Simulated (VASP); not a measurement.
# CeTe (Fm-3m) in VASP: notebook

The runs below take CeTe through single point, with PBEsol.

All numbers are computed with VASP 6.6.1; they aren't measurements. Logs are shortened: lines on timing, memory, paths and dates and some standing lists are left out, and cuts for length are marked.

## (1) The cell of the first run

Symmetry: Fm-3m, No. 225, cubic system. The conventional cell has a = 6.404 Å, b = 6.404 Å, c = 6.404 Å, α = 90.00°, β = 90.00°, γ = 90.00°. Ce (site symmetry m-3m) has 6 Te at 3.20 Å within 4.2 Å. Within 4.2 Å of Te (site symmetry m-3m) lie 6 Ce at 3.20 Å.

## (2) Single point, PBEsol, collinear spin, ferromagnetic start

Input file INCAR:

```
ALGO     = Normal         # electronic algorithm
EDIFF    = 1E-7           # SCF threshold, eV
ENCUT    = 520            # plane-wave cutoff, eV
GGA      = PS             # functional
ISIF     = 2              # what is computed and relaxed
ISMEAR   = 0              # smearing method
ISPIN    = 2              # spin polarisation
LASPH    = T              # aspherical terms in the spheres
LCHARG   = F              # write CHGCAR
LMAXMIX  = 6              # l up to which the mixer works
LORBIT   = 11             # projections on sites
LREAL    = F              # projectors in reciprocal space
LWAVE    = F              # write WAVECAR
MAGMOM   = 1 0            # initial moments
NBANDS   = 20             # bands
NELM     = 150            # most SCF steps
PREC     = Accurate       # precision mode
SIGMA    = 0.05           # smearing width, eV
```

Input file KPOINTS:

```
k-points
0
Gamma
  10 10 10
```

Input file POSCAR:

```
CeTe
1.0
    0.0000000000      3.2022164861      3.2022164861
    3.2022164861      0.0000000000      3.2022164861
    3.2022164861      3.2022164861      0.0000000000
Ce Te
1 1
Direct
    0.5000000000      0.5000000000      0.5000000000
    0.0000000000      0.0000000000      0.0000000000
```

Potentials or basis: VASP PAW PBE potentials, release 64 (Ce, Te).

On the command line:

```bash
cat potpaw_PBE.64/Ce/POTCAR potpaw_PBE.64/Te/POTCAR > POTCAR
mpirun -np 1 vasp_std > vasp.out
```

OUTCAR:

```text
EDIFF = 1E-7
   ENCUT = 520
   GGA = PS
   ISIF = 2
   ISMEAR = 0
   ISPIN = 2
   LASPH = T
   LORBIT = 11
   LREAL = F
   NELM = 150
   PREC = Accurate

 ion  position               nearest neighbor table
   1  0.500  0.500  0.500-   2 3.20   2 3.20   2 3.20   2 3.20   2 3.20   2 3.20
   2  0.000  0.000  0.000-   1 3.20   1 3.20   1 3.20   1 3.20   1 3.20   1 3.20

  LATTYP: Found a face centered cubic cell.
 ALAT       =     6.4044329722

  Lattice vectors:

 A1 = (   0.0000000000,   3.2022164861,   3.2022164861)
 A2 = (   3.2022164861,   0.0000000000,   3.2022164861)
 A3 = (   3.2022164861,   3.2022164861,   0.0000000000)

Analysis of symmetry for initial positions (statically):
=====================================================================
 Subroutine PRICEL returns:
 Original cell was already a primitive cell.

 Routine SETGRP: Setting up the symmetry group for a
 face centered cubic supercell.

 Subroutine GETGRP returns: Found 48 space group operations
 (whereof 48 operations were pure point group operations)
 out of a pool of 48 trial point group operations.

The static configuration has the point symmetry O_h .

Analysis of symmetry for dynamics (positions and initial velocities):
=====================================================================
 Subroutine PRICEL returns:
 Original cell was already a primitive cell.

 Routine SETGRP: Setting up the symmetry group for a
 face centered cubic supercell.

 Subroutine GETGRP returns: Found 48 space group operations
 (whereof 48 operations were pure point group operations)
 out of a pool of 48 trial point group operations.

The dynamic configuration has the point symmetry O_h .

Analysis of structural, dynamic, and magnetic symmetry:
=====================================================================
 Subroutine PRICEL returns:
 Original cell was already a primitive cell.

 Routine SETGRP: Setting up the symmetry group for a
 face centered cubic supercell.

 Subroutine GETGRP returns: Found 48 space group operations
 (whereof 48 operations were pure point group operations)
 out of a pool of 48 trial point group operations.

The overall configuration has the point symmetry O_h .

 Subroutine INISYM returns: Found 48 space group operations
 (whereof 48 operations are pure point group operations),
 and found     1 'primitive' translations

----------------------------------------------------------------------------------------

                                     Primitive cell

  volume of cell :      65.6723

[... 107 lines left out ...]
     AMIX     =   0.40;   BMIX     =  1.00
     AMIX_MAG =   1.60;   BMIX_MAG =  1.00
  volume/ion in A,a.u.               =      32.84       221.59
  Fermi-wavevector in a.u.,A,eV,Ry     =   1.063420  2.009573 15.386324  1.130863
  Thomas-Fermi vector in A             =   2.198905
   LORBIT       =     11    0 simple, 1 ext, 2 COOP (PROOUT), +10 PAW based schemes
   GGA     = PS    functional components
   LHFCALC =     F    Hartree Fock is set to
   AEXX    =    0.0000 exact exchange contribution
   IVDW    =     0    specifies the selected vdW correction
   LEPSILON=     F    determine dielectric tensor
   LRPA    =     F    only Hartree local field effects (RPA)
 spin polarized calculation
 Gauss-broadening in eV      SIGMA  =   0.05
  energy-cutoff  :      520.00
  volume of cell :       65.67
 maximum number of plane-waves:      1807
 NGX is ok and might be reduce to    36
   NGX = 17   NGY = 17   NGZ = 17

 number of electron      18.0000000 magnetization       1.1894534

 Free energy of the ion-electron system (eV)
  ---------------------------------------------------
  ext. energy  EPLUGINS =         0.00000000
  ---------------------------------------------------
  free energy    TOTEN  =       -12.67470306 eV

  energy without entropy =      -12.65712540  energy(sigma->0) =      -12.66591423

 E-fermi :   7.3698     XC(G=0):  -9.8358

 val. band max:        7.3697064721   @ k =   0.4000   0.0000   0.0000
 cond. band min:       7.3698335576   @ k =   0.5000   0.1000   0.0000
 fundamental gap:      0.0001270856
 Fermi energy:         7.3697899560

 spin component 1

 k-point     1 :       0.0000    0.0000    0.0000
  band No.  band energies     occupation
      1     -27.8886      1.00000
      2     -10.6533      1.00000
      3     -10.6533      1.00000
      4     -10.6533      1.00000
      5      -4.9067      1.00000
      6       5.1108      1.00000
[... 541 lines left out ...]
     19      10.2556      0.00000
     20      10.3780      0.00000

 [... further k-points ...]

 spin component 2

 k-point     1 :       0.0000    0.0000    0.0000
  band No.  band energies     occupation
      1     -27.3996      1.00000
      2     -10.2511      1.00000
      3     -10.2511      1.00000
      4     -10.2511      1.00000
      5      -4.8830      1.00000
      6       5.1918      1.00000
[... 541 lines left out ...]
     19      10.5459      0.00000
     20      10.6320      0.00000

 [... further k-points ...]
[... 5 lines left out ...]
  --------------------------------------------------------------------------------------
  -------------------------------------------------------------------------------------
  Total       -1.6095915     -1.6095915     -1.6095915     -0.0000000      0.0000000     -0.0000000
  in kB      -39.2684883    -39.2684883    -39.2684883     -0.0000000      0.0000000     -0.0000000
  external PRESSURE =     -39.2684883 kB  Pullay stress =       0.0000000 kB

 VOLUME and BASIS-vectors are now :
 -----------------------------------------------------------------------------
  energy-cutoff  :      520.00
  volume of cell :       65.67
      direct lattice vectors                 reciprocal lattice vectors
     0.000000000  3.202216486  3.202216486    -0.156141848  0.156141848  0.156141848
     3.202216486  0.000000000  3.202216486     0.156141848 -0.156141848  0.156141848
     3.202216486  3.202216486  0.000000000     0.156141848  0.156141848 -0.156141848

 POSITION                                       TOTAL-FORCE (eV/Angst)
 -----------------------------------------------------------------------------------
      3.20222      3.20222      3.20222        -0.000000      0.000000     -0.000000
      0.00000      0.00000      0.00000         0.000000     -0.000000      0.000000
 -----------------------------------------------------------------------------------
    total drift:                                0.000000      0.000000      0.000000

  FREE ENERGIE OF THE ION-ELECTRON SYSTEM (eV)
  ---------------------------------------------------
  free  energy   TOTEN  =       -12.6747030583 eV

  energy  without entropy=      -12.6571254025  energy(sigma->0) =      -12.66591423

 total charge

# of ion       s       p       d       f       tot
--------------------------------------------------
    1        2.020   5.678   0.727   1.163   9.588
    2        1.342   2.097   0.038   0.000   3.477
--------------------------------------------------
tot          3.362   7.775   0.765   1.163  13.065

 magnetization (x)

# of ion       s       p       d       f       tot
--------------------------------------------------
    1       -0.002  -0.003   0.070   0.944   1.009
    2       -0.003  -0.025   0.008   0.000  -0.019
--------------------------------------------------
tot         -0.005  -0.028   0.079   0.944   0.990
```

stdout:

```text
POSCAR found type information on POSCAR CeTe
 POSCAR found :  2 types and       2 ions
 scaLAPACK will be used
 -----------------------------------------------------------------------------
|                                                                             |
|                                                                             |
|     You enforced a specific xc type in the INCAR file but a different       |
|     I HOPE YOU KNOW WHAT YOU ARE DOING!                                     |
|                                                                             |
 -----------------------------------------------------------------------------

 LDA part: xc-table for (Slater+PW92), standard interpolation
 POSCAR, INCAR and KPOINTS ok, starting setup
 FFT: planning ... GRIDC
 FFT: planning ... GRID_SOFT
 FFT: planning ... GRID
 WAVECAR not read
 entering main loop
```

It took 80 s on 1 thread of Intel Xeon 6975P-C (Granite Rapids), shared host; peak memory 0.32 GiB.

Results:

| Item | Value |
| --- | --- |
| Free energy | -12.6747 eV |
| Pressure | -3.9 GPa |
| Net moment | 1.19 μB per cell |
| Site moments | Ce +1.01; Te -0.02 μB |
| Valence electrons inside the program's atomic spheres | Ce 9.59; Te 3.48 |

Levels at points of the mesh, in eV from the Fermi level:
Spin up:
| k point | band 6 | band 7 | band 8 | band 9 | band 10 | band 11 | band 12 | band 13 |
| --- | --- | --- | --- | --- | --- | --- | --- | --- |
| (0.00, 0.00, 0.00) | -2.26 | -2.26 | -2.26 | -0.01 | -0.01 | -0.01 | 0.05 | 0.20 |
| (0.50, 0.00, 0.00) | -5.26 | -3.79 | -3.79 | -0.06 | 0.00 | 0.00 | 0.19 | 0.19 |
| (0.50, 0.50, 0.00) | -3.72 | -2.69 | -2.69 | -1.60 | 0.04 | 0.12 | 0.13 | 0.13 |
Spin down:
| k point | band 4 | band 5 | band 6 | band 7 | band 8 | band 9 | band 10 | band 11 | band 12 | band 13 |
| --- | --- | --- | --- | --- | --- | --- | --- | --- | --- | --- |
| (0.00, 0.00, 0.00) | -17.62 | -12.25 | -2.18 | -2.18 | -2.18 | 0.24 | 0.24 | 0.24 | 0.55 | 0.86 |
| (0.50, 0.00, 0.00) | -17.63 | -11.19 | -5.14 | -3.71 | -3.71 | 0.44 | 0.67 | 0.67 | 0.78 | 0.78 |
| (0.50, 0.50, 0.00) | -17.72 | -11.86 | -3.61 | -2.62 | -2.62 | -1.35 | 0.69 | 0.75 | 0.77 | 0.77 |

Caveat: the magnetic or orbital state may not be the lowest; the cell stands under tension; the PAW data sets were made with another functional, which shifts forces and pressure a little; spin-orbit coupling is left out, which moves the levels of the heavy elements; semilocal functionals describe open f shells poorly, which spoils levels, moments and volumes. The state reached can hang on the start; a lower one may exist.

[end of part 1 of 2]
